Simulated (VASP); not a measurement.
# YbIr (R-3m) in VASP: notebook

YbIr is run at these levels: PBE; tasks: single point.

All numbers are computed with VASP 6.6.1; they aren't measurements. Logs are shortened: lines on timing, memory, paths and dates and some standing lists are left out, and cuts for length are marked.

## 1. The cell of the first run

Symmetry: R-3m, No. 166, trigonal system. Conventional cell: a = 4.066 Å, b = 4.066 Å, c = 7.151 Å, α = 90.00°, β = 90.00°, γ = 120.00°. Yb (site symmetry -3m) has 8 Ir at 2.63 to 3.58 Å and 6 Yb at 3.35 Å within 3.6 Å. Within 3.6 Å of Ir (site symmetry -3m) lie 8 Yb at 2.63 to 3.58 Å and 6 Ir at 3.35 Å.

## 2. Single point, PBE (17.06 Å³/atom)

Contents of INCAR:

```
SYSTEM = YbIr
PREC     = Accurate       ! precision mode
ENCUT    = 520            ! plane-wave cutoff, eV
EDIFF    = 1E-7           ! SCF threshold, eV
ISMEAR   = 0              ! smearing method
SIGMA    = 0.15           ! smearing width, eV
LREAL    = .FALSE.        ! projectors in reciprocal space
LASPH    = .TRUE.         ! aspherical terms in the spheres
NELM     = 100            ! most SCF steps
ALGO     = Normal         ! electronic algorithm
ISIF     = 2              ! what is computed and relaxed
LWAVE    = .FALSE.        ! write WAVECAR
LCHARG   = .FALSE.        ! write CHGCAR
GGA      = PE             ! functional
NBANDS   = 24             ! bands
```

Contents of KPOINTS:

```
regular mesh
0
G
  14 14 14
  0 0 0
```

Contents of POSCAR:

```
YbIr
1.0
    3.2927037117      0.4179005526      0.4179005526
    0.4179005526      3.2927037117      0.4179005526
    0.4179005526      0.4179005526      3.2927037117
Yb Ir
1 1
Direct
    0.0000000000      0.0000000000      0.0000000000
    0.5000000000      0.5000000000      0.5000000000
```

Potentials or basis: VASP PAW PBE potentials, release 64 (Yb, Ir).

Launch:

```sh
> cat potpaw_PBE.64/Yb/POTCAR potpaw_PBE.64/Ir/POTCAR > POTCAR
> mpirun -np 1 vasp_std > vasp.out
```

OUTCAR:

```text
SYSTEM = YbIr
   PREC = Accurate
   ENCUT = 520
   EDIFF = 1E-7
   ISMEAR = 0
   LREAL = .FALSE.
   LASPH = .TRUE.
   NELM = 100
   ISIF = 2
   GGA = PE

 ion  position               nearest neighbor table
   1  0.000  0.000  0.000-   2 2.63   2 2.63   2 2.63   2 2.63   2 2.63   2 2.63   2 3.58   2 3.58

   2  0.500  0.500  0.500-   1 2.63   1 2.63   1 2.63   1 2.63   1 2.63   1 2.63   1 3.58   1 3.58

  LATTYP: Found a trigonal (rhomboedric) cell.
 ALAT       =     3.3453220289
 COS(alpha) =     0.2615172314

  Lattice vectors:

 A1 = (   3.2927037117,   0.4179005526,   0.4179005526)
 A2 = (   0.4179005526,   3.2927037117,   0.4179005526)
 A3 = (   0.4179005526,   0.4179005526,   3.2927037117)

Analysis of symmetry for initial positions (statically):
=====================================================================
 Subroutine PRICEL returns:
 Original cell was already a primitive cell.

 Routine SETGRP: Setting up the symmetry group for a
 trigonal (rhombohedral) supercell.

 Subroutine GETGRP returns: Found 12 space group operations
 (whereof 12 operations were pure point group operations)
 out of a pool of 12 trial point group operations.

The static configuration has the point symmetry D_3d.

Analysis of symmetry for dynamics (positions and initial velocities):
=====================================================================
 Subroutine PRICEL returns:
 Original cell was already a primitive cell.

 Routine SETGRP: Setting up the symmetry group for a
 trigonal (rhombohedral) supercell.

 Subroutine GETGRP returns: Found 12 space group operations
 (whereof 12 operations were pure point group operations)
 out of a pool of 12 trial point group operations.

The dynamic configuration has the point symmetry D_3d.

 Subroutine INISYM returns: Found 12 space group operations
 (whereof 12 operations are pure point group operations),
 and found     1 'primitive' translations

----------------------------------------------------------------------------------------

                                     Primitive cell

  volume of cell :      34.1200

  direct lattice vectors                    reciprocal lattice vectors
     3.292703712  0.417900553  0.417900553     0.312639416 -0.035210487 -0.035210487
     0.417900553  3.292703712  0.417900553    -0.035210487  0.312639416 -0.035210487
     0.417900553  0.417900553  3.292703712    -0.035210487 -0.035210487  0.312639416

  length of vectors
[... 74 lines left out ...]
   ISTART =      0    job   : 0-new  1-cont  2-samecut
   ICHARG =      2    charge: 1-file 2-atom 10-const
   ISPIN  =      1    spin polarized calculation?
   LNONCOLLINEAR =      F non collinear calculations
   LSORBIT =      F    spin-orbit coupling
   LASPH  =      T    aspherical Exc in radial PAW
   ENCUT  =  520.0 eV  38.22 Ry    6.18 a.u.   6.22  6.22  6.22*2*pi/ulx,y,z
   NELM   =    100;   NELMIN=  2; NELMDL= -5     # of ELM steps
   EDIFF  = 0.1E-06   stopping-criterion for ELM
   LREAL  =      F    real-space projection
   EDIFFG = 0.1E-05   stopping-criterion for IOM
   NSW    =      0    number of steps for IOM
   IBRION =     -1    ionic relax: 0-MD 1-quasi-New 2-CG
   NFREE  =      0    steps in history (QN), initial steepest desc. (CG)
   ISIF   =      2    stress and relaxation
   ISYM   =      2    0-nonsym 1-usesym 2-fastsym
   POTIM  = 0.5000    time-step for ionic-motion
   TEBEG  =    0.0;   TEEND  =   0.0 temperature during run
   PSTRESS=    0.0 pullay stress
   NELECT =      33.0000    total number of electrons
   NUPDOWN=      -1.0000    fix difference up-down
   EMIN   =  10.00;   EMAX   =-10.00  energy-range for DOS
   EFERMI =   0.00;   METHOD = LEGACY
   ISMEAR =     0;   SIGMA  =   0.15  broadening in eV -4-tet -1-fermi 0-gaus
   EFERMI_NEDOS =   21; number of points for ismear=-14 and -15
   IALGO  =     38    algorithm
   IMIX   =      4    mixing-type and parameters
     AMIX     =   0.40;   BMIX     =  1.00
     AMIX_MAG =   1.60;   BMIX_MAG =  1.00
  volume/ion in A,a.u.               =      17.06       115.13
  Fermi-wavevector in a.u.,A,eV,Ry     =   1.618986  3.059440 35.662451  2.621116
  Thomas-Fermi vector in A             =   2.713160
   LORBIT       =      0    0 simple, 1 ext, 2 COOP (PROOUT), +10 PAW based schemes
   GGA     = PE    functional components
   LHFCALC =     F    Hartree Fock is set to
   AEXX    =    0.0000 exact exchange contribution
   IVDW    =     0    specifies the selected vdW correction
   LEPSILON=     F    determine dielectric tensor
   LRPA    =     F    only Hartree local field effects (RPA)
 non-spin polarized calculation
 Gauss-broadening in eV      SIGMA  =   0.15
  energy-cutoff  :      520.00
  volume of cell :       34.12
 maximum number of plane-waves:       932
 NGX is ok and might be reduce to    28
   NGX = 13   NGY = 13   NGZ = 13

 number of electron      33.0000013 magnetization

 Free energy of the ion-electron system (eV)
  ---------------------------------------------------
  ext. energy  EPLUGINS =         0.00000000
  ---------------------------------------------------
  free energy    TOTEN  =       -11.97618994 eV

  energy without entropy =      -11.92998332  energy(sigma->0) =      -11.95308663

 E-fermi :   5.6315     XC(G=0): -13.0114

 val. band max:        5.6273741443   @ k =  -0.0714   0.3571   0.0714
 cond. band min:       5.6324860726   @ k =  -0.1429   0.4286   0.1429
 fundamental gap:      0.0051119284
 Fermi energy:         5.6314788710

 k-point     1 :       0.0000    0.0000    0.0000
  band No.  band energies     occupation
      1     -45.3590      2.00000
      2     -17.4982      2.00000
      3     -17.4982      2.00000
      4     -17.2995      2.00000
      5      -1.7780      2.00000
      6       1.2418      2.00000
[... 637 lines left out ...]
     23      15.6090      0.00000
     24      18.4239      0.00000

 [... further k-points ...]
[... 5 lines left out ...]
  --------------------------------------------------------------------------------------
  -------------------------------------------------------------------------------------
  Total        7.0945940      7.0945940      7.0945940     -2.0915027     -2.0915027     -2.0915027
  in kB      333.1417862    333.1417862    333.1417862    -98.2109689    -98.2109689    -98.2109689
  external PRESSURE =     333.1417862 kB  Pullay stress =       0.0000000 kB

 VOLUME and BASIS-vectors are now :
 -----------------------------------------------------------------------------
  energy-cutoff  :      520.00
  volume of cell :       34.12
      direct lattice vectors                 reciprocal lattice vectors
     3.292703712  0.417900553  0.417900553     0.312639416 -0.035210487 -0.035210487
     0.417900553  3.292703712  0.417900553    -0.035210487  0.312639416 -0.035210487
     0.417900553  0.417900553  3.292703712    -0.035210487 -0.035210487  0.312639416

 POSITION                                       TOTAL-FORCE (eV/Angst)
 -----------------------------------------------------------------------------------
      0.00000      0.00000      0.00000        -0.000000     -0.000000      0.000000
      2.06425      2.06425      2.06425         0.000000      0.000000      0.000000
 -----------------------------------------------------------------------------------
    total drift:                                0.000000      0.000000     -0.000000

  FREE ENERGIE OF THE ION-ELECTRON SYSTEM (eV)
  ---------------------------------------------------
  free  energy   TOTEN  =       -11.9761899383 eV

  energy  without entropy=      -11.9299833176  energy(sigma->0) =      -11.95308663
```

OSZICAR:

```text
N       E                     dE             d eps       ncg     rms          rms(c)
DAV:   1     0.197156350722E+03    0.19716E+03   -0.11816E+04 19648   0.934E+03
[... 21 lines left out ...]
DAV:  23    -0.119762139422E+02    0.35417E-04   -0.18061E-05 21104   0.281E-01    0.214E-01
DAV:  24    -0.119761910168E+02    0.22925E-04   -0.48894E-05 20264   0.563E-01    0.420E-02
DAV:  25    -0.119761923705E+02   -0.13536E-05   -0.78328E-06 26312   0.109E-01    0.676E-02
DAV:  26    -0.119761940614E+02   -0.16909E-05   -0.14257E-06 24880   0.602E-02    0.737E-02
DAV:  27    -0.119761913842E+02    0.26771E-05   -0.11339E-06 21224   0.945E-02    0.516E-02
DAV:  28    -0.119761898759E+02    0.15084E-05   -0.31211E-06 19448   0.126E-01    0.127E-02
DAV:  29    -0.119761899383E+02   -0.62448E-07   -0.39511E-07 18320   0.119E-02
   1 F= -.11976190E+02 E0= -.11953087E+02  d E =-.462066E-01
```

stdout:

```text
POSCAR found type information on POSCAR YbIr
 POSCAR found :  2 types and       2 ions
 scaLAPACK will be used
 LDA part: xc-table for (Slater+PW92), standard interpolation
 POSCAR, INCAR and KPOINTS ok, starting setup
 FFT: planning ... GRIDC
 FFT: planning ... GRID_SOFT
 FFT: planning ... GRID
 WAVECAR not read
 entering main loop
```

It took 9.3 min on 1 thread of Intel Xeon Platinum 8259CL at 2.50GHz (Skylake/Cascade Lake), shared host; peak memory 0.41 GiB.

What came out:

- Free energy: -11.9762 eV
- Pressure: 33.3 GPa
- Band gap on the k mesh: zero (an odd number of electrons rules out a gap without spin polarisation)

Caveat: the cell stands under pressure; spin-orbit coupling is left out, which moves the levels of the heavy elements. Spin polarisation is off, so any magnetic state and its effect on volume and gap are missing.

## 3. Single point, PBE (21.71 Å³/atom)

This run uses another cell than the first one, of 21.71 Å³/atom.

Contents of INCAR:

```
PREC = Accurate
ENCUT = 520
EDIFF = 1E-7
ISMEAR = 0
SIGMA = 0.15
LREAL = F
LASPH = T
NELM = 100
ALGO = Normal
ISIF = 2
LWAVE = F
LCHARG = T
GGA = PE
LELF = T
LVHAR = T
NBANDS = 24
```

Contents of KPOINTS:

```
Automatic mesh
0
Gamma
  14 14 14
```

Contents of POSCAR:

```
YbIr
1.0
    3.5383163716      0.2950308710      0.2950308710
    0.2950308710      3.5383163716      0.2950308710
    0.2950308710      0.2950308710      3.5383163716
Yb Ir
1 1
Direct
    0.0000000000      0.0000000000      0.0000000000
    0.5000000000      0.5000000000      0.5000000000
```

Potentials or basis: VASP PAW PBE potentials, release 64 (Yb, Ir).

Launch:

```sh
> cat potpaw_PBE.64/Yb/POTCAR potpaw_PBE.64/Ir/POTCAR > POTCAR
> mpirun -np 1 vasp_std > vasp.out
```

Wall time 16 min (1 thread of Intel Xeon Platinum 8259CL at 2.50GHz (Skylake/Cascade Lake), shared host); peak memory 0.46 GiB.

Results (log left out):

| Property | Result |
| --- | --- |
| Free energy | -12.8849 eV |
| Pressure | -5.7 GPa |
| Band gap on the k mesh | zero (an odd number of electrons rules out a gap without spin polarisation) |

Stress tensor (GPa, compression positive):
```
-5.68 -3.43 -3.43
-3.43 -5.68 -3.43
-3.43 -3.43 -5.68
```

Levels at points of the mesh, in eV from the Fermi level:
```tsv
k point	band 15	band 16	band 17	band 18	band 19	band 20
(0.00, 0.00, 0.00)	-0.35	-0.32	-0.32	4.58	4.58	6.45
(0.50, 0.00, 0.00)	-0.09	-0.06	0.09	0.64	1.98	4.15
(0.50, 0.50, 0.00)	-0.28	-0.03	0.50	1.26	3.08	4.63
(0.50, 0.50, 0.50)	-0.27	0.14	0.14	0.85	0.85	2.78
```

Caveat: the cell stands under tension; spin-orbit coupling is left out, which moves the levels of the heavy elements.
